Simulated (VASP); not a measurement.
Calculation: PBEsol GGA, VASP's PBE PAW potentials (set 64) (plane waves; VASP).

A VASP calculation is set up with these files.

### POSCAR
```
InAs
1.0
  0.0000000000   3.0298645432   3.0298645432
  3.0298645432   0.0000000000   3.0298645432
  3.0298645432   3.0298645432   0.0000000000
In As
1 1
direct
  0.0000000000   0.0000000000   0.0000000000
  0.2500000000   0.2500000000   0.2500000000
```

### INCAR
```
SYSTEM = InAs
PREC = Accurate
ENCUT = 480
EDIFF = 1E-7
NELM = 100
ALGO = Normal
LREAL = .FALSE.
LASPH = .TRUE.
ISMEAR = 1
SIGMA = 0.1
GGA = PS
LMAXMIX = 4
LWAVE = .FALSE.
LCHARG = .FALSE.
ISIF = 2
```

File KPOINTS:
```
Regular mesh
0
Gamma
 10 10 10
```

POTCAR, in this order: In_d As (PBE.64 set). Program: vasp_std.

What VASP printed:

OUTCAR:
```
 ion  position               nearest neighbor table
   1  0.000  0.000  0.000-   2 2.62   2 2.62   2 2.62   2 2.62
   2  0.250  0.250  0.250-   1 2.62   1 2.62   1 2.62   1 2.62
  LATTYP: Found a face centered cubic cell.
 ALAT       =     6.0597290864
 Subroutine PRICEL returns:
 Original cell was already a primitive cell.
 Subroutine GETGRP returns: Found 24 space group operations
The static configuration has the point symmetry T_d .
The dynamic configuration has the point symmetry T_d .
 Subroutine INISYM returns: Found 24 space group operations
 Subroutine IBZKPT returns following result:
 Found     47 irreducible k-points:

 Following reciprocal coordinates:
            Coordinates               Weight
  0.000000  0.000000  0.000000      1.000000
  0.100000  0.000000  0.000000      8.000000
  0.200000  0.000000  0.000000      8.000000
  0.300000  0.000000  0.000000      8.000000
  0.400000  0.000000  0.000000      8.000000
  0.500000  0.000000  0.000000      4.000000
  0.100000  0.100000  0.000000      6.000000
  0.200000  0.100000  0.000000     24.000000
  0.300000  0.100000  0.000000     24.000000
...
```

### OSZICAR
```
       N       E                     dE             d eps       ncg     rms          rms(c)
DAV:   1     0.108958255021E+03    0.10896E+03   -0.81819E+03  1222   0.143E+03
DAV:   2    -0.857731498650E+00   -0.10982E+03   -0.10632E+03  1267   0.312E+02
DAV:   3    -0.857290963741E+01   -0.77152E+01   -0.76565E+01  1597   0.882E+01
DAV:   4    -0.877345820775E+01   -0.20055E+00   -0.20043E+00  1373   0.162E+01
DAV:   5    -0.878277946111E+01   -0.93213E-02   -0.93210E-02  1757   0.305E+00    0.441E+00
DAV:   6    -0.851990168203E+01    0.26288E+00   -0.46134E-01  1851   0.138E+01    0.242E+00
DAV:   7    -0.848872788941E+01    0.31174E-01   -0.13166E-01  1715   0.402E+00    0.678E-01
DAV:   8    -0.848706022265E+01    0.16677E-02   -0.13330E-02  1539   0.168E+00    0.208E-01
DAV:   9    -0.848729169294E+01   -0.23147E-03   -0.10345E-03  1543   0.407E-01    0.111E-01
DAV:  10    -0.848734798395E+01   -0.56291E-04   -0.13160E-04  1834   0.167E-01    0.724E-02
DAV:  11    -0.848736438417E+01   -0.16400E-04   -0.62556E-05  1342   0.120E-01    0.524E-02
DAV:  12    -0.848736433149E+01    0.52680E-07   -0.72788E-06  1287   0.235E-02    0.101E-02
DAV:  13    -0.848736438064E+01   -0.49149E-07   -0.15079E-06  1522   0.787E-03    0.611E-03
DAV:  14    -0.848736436532E+01    0.15320E-07   -0.74781E-08   894   0.290E-03
   1 F= -.84873644E+01 E0= -.84874520E+01  d E =0.262983E-03
```

**OUTCAR**
```
------------------------ aborting loop because EDIFF is reached ----------------------------------------
  FORCE on cell =-STRESS in cart. coord.  units (eV):
  Direction    XX          YY          ZZ          XY          YZ          ZX
  --------------------------------------------------------------------------------------
  Total        0.3069440      0.3069440      0.3069440      0.0000000      0.0000000      0.0000000
  in kB        8.8403627      8.8403627      8.8403627      0.0000000      0.0000000      0.0000000
  external PRESSURE =       8.8403627 kB  Pullay stress =       0.0000000 kB
  volume of cell :       55.63
      direct lattice vectors                 reciprocal lattice vectors
     0.000000000  3.029864543  3.029864543    -0.165023879  0.165023879  0.165023879
     3.029864543  0.000000000  3.029864543     0.165023879 -0.165023879  0.165023879
     3.029864543  3.029864543  0.000000000     0.165023879  0.165023879 -0.165023879
  FREE ENERGIE OF THE ION-ELECTRON SYSTEM (eV)
  ---------------------------------------------------
  free  energy   TOTEN  =        -8.4873643653 eV

  energy  without entropy=       -8.4876273479  energy(sigma->0) =       -8.48745203
```
(Selected blocks of OUTCAR.)

**OUTCAR**
```
 val. band max:        4.1805242821   @ k =   0.1000   0.0000   0.0000

 cond. band min:       4.3093469378   @ k =   0.0000   0.0000   0.0000


 Fermi energy:         4.2917213755

 k-point     1 :       0.0000    0.0000    0.0000
  band No.  band energies     occupation
      1     -10.0102      2.00000
      2     -10.0102      2.00000
      3     -10.0102      2.00000
      4      -9.8848      2.00000
      5      -9.8848      2.00000
      6      -7.5402      2.00000
      7       3.9950      2.00022
      8       4.3093      0.70676
      9       4.3093      0.70676
     10       4.3093      0.70676
     11       8.1628      0.00000
     12       8.1628      0.00000
     13       8.1628      0.00000

 k-point     2 :       0.1000    0.0000    0.0000
  band No.  band energies     occupation
      1     -10.0236      2.00000
      2     -10.0064      2.00000
      3     -10.0064      2.00000
      4      -9.8849      2.00000
      5      -9.8849      2.00000
      6      -7.4362      2.00000
      7       2.7479      2.00000
      8       4.1805      2.06637
      9       4.1805      2.06637
     10       5.1886     -0.00000
     11       8.2137      0.00000
     12       8.3520      0.00000
     13       8.3520      0.00000

 k-point     3 :       0.2000    0.0000    0.0000
  band No.  band energies     occupation
      1     -10.0569      2.00000
      2      -9.9970      2.00000
      3      -9.9970      2.00000
      4      -9.8845      2.00000
      5      -9.8845      2.00000
      6      -7.1413      2.00000
      7       1.2827      2.00000
      8       3.8915      2.00000
      9       3.8915      2.00000
     10       5.5051     -0.00000
     11       8.7307      0.00000
     12       8.7307      0.00000
     13       8.8301      0.00000

 k-point     4 :       0.3000    0.0000    0.0000
  band No.  band energies     occupation
      1     -10.0952      2.00000
      2      -9.9871      2.00000
      3      -9.9871      2.00000
...
```

Unless said otherwise, spin-orbit coupling is left out, though it shifts the bands of the heavy elements here.

The compound is InAs in the zinc blende structure. Real InAs is a semiconductor, but PBEsol closes its gap here: at Γ the single s-like level (band 7) falls below the threefold p-like level (bands 8 to 10), which is partly filled. The valence and conduction band edges that VASP prints are therefore no band gap; they only compare neighbouring points of the k-mesh. This cell was strained or had an atom moved on purpose.
